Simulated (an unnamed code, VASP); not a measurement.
# Al3AgP in two plane-wave programs, part 2 of 2

Aim: how closely do two programs agree when they are given the same cell, functional and k mesh? The cell is taken from a series of runs on this material, whose earlier steps may have relaxed, scaled, displaced or heated it; both programs get it as it stands.

VASP 6.6.1 and the unnamed code.

So far: Set-up; the unnamed code: relaxation of cell and atoms, PBEsol; VASP: relaxation of cell and atoms, PBEsol.

## Step 3: VASP: relaxation of cell and atoms, PBEsol (continued)

Level of this step: VASP Kohn-Sham DFT of a periodic cell, PBEsol, VASP PAW PBE potentials, recommended; plane waves and PAW (Ag, P, Al) (VASP).

Numbers of over 12 decimals in the logs are rounded to 6 here.

Parts of OUTCAR (step 3):

```text
 ion  position               nearest neighbor table
   1  0.000  0.000  0.000-   3 3.12   4 3.12   5 3.12   3 3.12   5 3.12   4 3.12   5 3.12   5 3.12
                             3 3.12   4 3.12   3 3.12   4 3.12
   2  0.500  0.500  0.500-   3 2.21   4 2.21   5 2.21   4 2.21   3 2.21   5 2.21
   3  0.500  0.000  0.500-   2 2.21   2 2.21   4 3.12   5 3.12   1 3.12   4 3.12   1 3.12   4 3.12
                             5 3.12   4 3.12   1 3.12   5 3.12   1 3.12   5 3.12
   4  0.500  0.500  0.000-   2 2.21   2 2.21   3 3.12   5 3.12   1 3.12   3 3.12   5 3.12   1 3.12
                             3 3.12   3 3.12   1 3.12   5 3.12   5 3.12   1 3.12
   5  0.000  0.500  0.500-   2 2.21   2 2.21   3 3.12   4 3.12   1 3.12   4 3.12   1 3.12   3 3.12
                             1 3.12   1 3.12   3 3.12   4 3.12   4 3.12   3 3.12

----------------------------------------------------------------------------------------

  volume of cell :      85.9997

  direct lattice vectors                    reciprocal lattice vectors
     4.414000000  0.000000000  0.000000000     0.226551880  0.000000000  0.000000000
     0.000000000  4.414000000  0.000000000     0.000000000  0.226551880  0.000000000
     0.000000000  0.000000000  4.414000000     0.000000000  0.000000000  0.226551880

 Following reciprocal coordinates:
            Coordinates               Weight
  0.000000  0.000000  0.000000      1.000000
  0.166667  0.000000  0.000000      6.000000
  0.333333  0.000000  0.000000      6.000000
  0.500000  0.000000  0.000000      3.000000
  0.166667  0.166667  0.000000     12.000000
  0.333333  0.166667  0.000000     24.000000
  0.500000  0.166667  0.000000     12.000000
  0.333333  0.333333  0.000000     12.000000
  0.500000  0.333333  0.000000     12.000000
[...]
k-point     9 :       0.5000    0.3333    0.0000
  band No.  band energies     occupation
      1      -6.5802      2.00000
      2      -1.4498      2.00000
      3      -0.9095      2.00000
      4       0.9438      2.00000
      5       1.5762      2.00000
      6       1.6295      2.00000
      7       1.7542      2.00000
      8       1.8655      2.00000
      9       1.9859      2.00000
     10       2.9113      2.00000
     11       4.2058      2.00000
     12       6.2354      0.07284
     13       6.2868      0.02665
     14       6.7544      0.00000
     15       7.5395      0.00000
     16       8.2674      0.00000

 k-point    10 :       0.5000    0.5000    0.0000
  band No.  band energies     occupation
      1      -6.5026      2.00000
      2      -1.2700      2.00000
      3      -1.2700      2.00000
      4       1.1074      2.00000
      5       1.4077      2.00000
      6       1.5710      2.00000
      7       1.7164      2.00000
      8       1.7164      2.00000
      9       2.0011      2.00000
     10       2.6362      2.00000
     11       4.6092      2.00000
     12       6.3624      0.00594
     13       6.3624      0.00594
     14       7.2155      0.00000
     15       7.2155      0.00000
     16       9.4362      0.00000

 k-point    11 :       0.1667    0.1667    0.1667
  band No.  band energies     occupation
      1      -6.8960      2.00000
      2      -0.4850      2.00000
      3      -0.1193      2.00000
      4      -0.1193      2.00000
      5       1.7197      2.00000
      6       1.7197      2.00000
      7       1.8067      2.00000
      8       1.9251      2.00000
      9       1.9251      2.00000
     10       3.1866      2.00000
     11       4.9320      2.00000
     12       4.9320      2.00000
     13       5.7970      1.99179
     14       6.5364      0.00018
     15       6.5364      0.00018
     16       9.4815      0.00000

------------------------ aborting loop because EDIFF is reached ----------------------------------------

  FORCE on cell =-STRESS in cart. coord.  units (eV):
  Direction    XX          YY          ZZ          XY          YZ          ZX
  --------------------------------------------------------------------------------------
  augment    77.63994    77.63994    77.63994     0.00000    -0.00000     0.00000
  -------------------------------------------------------------------------------------
  Total        0.0136484      0.0136484      0.0136484     -0.0000000      0.0000000      0.0000000
  in kB        0.2161429      0.2161429      0.2161429     -0.0000000      0.0000000      0.0000000
  external PRESSURE =       0.2161429 kB  Pullay stress =       0.0000000 kB

 VOLUME and BASIS-vectors are now :
 -----------------------------------------------------------------------------
  energy-cutoff  :      600.00
  volume of cell :      101.17
      direct lattice vectors                 reciprocal lattice vectors
     4.659615958 -0.000000000  0.000000000     0.214609961 -0.000000000 -0.000000000
     0.000000000  4.659615958 -0.000000000     0.000000000  0.214609961 -0.000000000
     0.000000000  0.000000000  4.659615958    -0.000000000  0.000000000  0.214609961

 POSITION                                       TOTAL-FORCE (eV/Angst)
 -----------------------------------------------------------------------------------
      0.00000      0.00000      0.00000        -0.000000      0.000000      0.000000
      2.32981      2.32981      2.32981         0.000000     -0.000000      0.000000
      2.32981      0.00000      2.32981        -0.000000     -0.000000      0.000000
      2.32981      2.32981     -0.00000        -0.000000     -0.000000      0.000000
      0.00000      2.32981      2.32981        -0.000000     -0.000000      0.000000
 -----------------------------------------------------------------------------------
    total drift:                                0.000000      0.000000      0.000000

  FREE ENERGIE OF THE ION-ELECTRON SYSTEM (eV)
  ---------------------------------------------------
  free  energy   TOTEN  =       -19.0295023296 eV

  energy  without entropy=      -19.0100600916  energy(sigma->0) =      -19.01978121

 reached required accuracy - stopping structural energy minimisation

[... 9 further parts left out ...]
```

CONTCAR:

```
Al3AgP
   1.00000000000000
     4.6596159581365235   -0.0000000000000000    0.0000000000000000
     0.0000000000000000    4.6596159581365235   -0.0000000000000000
     0.0000000000000000    0.0000000000000000    4.6596159581365235
  Ag              P               Al
     1     1     3
Direct
     0.0000000000000000    0.0000000000000000    0.0000000000000000
     0.5000000000000000    0.5000000000000000    0.5000000000000000
     0.5000000000000000    0.0000000000000000    0.5000000000000000
     0.5000000000000000    0.5000000000000000    0.0000000000000000
     0.0000000000000000    0.5000000000000000    0.5000000000000000
```

## Step 4: Comparison

Known differences besides the potentials themselves: the data sets hold 33 valence electrons in the unnamed code (on its PAW soft_1 files) and 25 in VASP; the cutoff is 420 eV in the unnamed code and 600 eV in VASP; the unnamed code makes its cores anew for this functional, VASP keeps those of its PBE data sets; the unnamed code adds a Pulay correction to the stress that steers its cell, VASP none. Total energies have different zeros and are not compared.

The two programs side by side:

```csv
quantity,unnamed code,VASP,difference
volume (Å³),101.08,101.17,-0.09 %
"edge a after relaxation, in the typed setting (Å)",4.658,4.660,-0.03 %
```

## Step 5: Outcome

| Property | Result |
| --- | --- |
| difference in volume (relaxation of cell and atoms, PBEsol) | -0.088 % |

What this shows: The difference in volume is -0.088 % (relaxation of cell and atoms, PBEsol), within the 1.2 % picked in this series as the mark of a large difference, as far as the stopping tolerances let one tell. The data sets hold unlike numbers of valence electrons (33 in the unnamed code and 25 in VASP), so part of the differences may come from the potentials. Such differences can come from data sets, numerical settings and the points named under the comparisons, not from the functional's error against experiment.

[Lines on the potential files, build, host, timing and source positions are cut from VASP's logs without a mark.]

[Logs are printed without paths, hosts, clocks, repeated set-up lines and the standing remarks that a program may print on its own settings, such as how far it seeks lower states.]

[Hosts, paths, dates, database ids (printed as entryN), source tags and the programs' standing remarks are cut or masked in the printed files.]

[VASP runs that did not converge can be left out without a line of their own.]
